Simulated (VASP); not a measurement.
ZnGeP₂ (chalcopyrite) relaxed at rising pressure, in one space group throughout; other phases were not tried. The pressures are those reached. These are PBEsol GGA, VASP's PBE PAW potentials (set 64) (plane waves; VASP 6.6.1) values and carry that method's errors.

| P (GPa) | V (Å³/atom) | k-mesh |
|---|---|---|
| -0.06 | 19.720 | 6×6×6 |
| 4.92 | 18.697 | 6×6×6 |
| 9.93 | 17.900 | 6×6×6 |
| 19.96 | 16.702 | 6×6×6 |
| 30.03 | 15.811 | 6×6×6 |

Problem. Fit an equation of state and predict the volume at 44.97 GPa.

Solution. Least squares on the third-order Birch-Murnaghan form, P = (3B0/2)(y⁷ − y⁵)[1 + (3/4)(B′ − 4)(y² − 1)] with y = (V0/V)^(1/3), gives V0 = 19.705 Å³/atom, B0 = 84 GPa and B′ = 4.4, and so 14.819 Å³/atom. The run gave 14.810 Å³/atom, -0.1 % from the fit.

Pressures at which the relaxation failed are left out.

The compound is ZnGeP2 in the chalcopyrite structure.
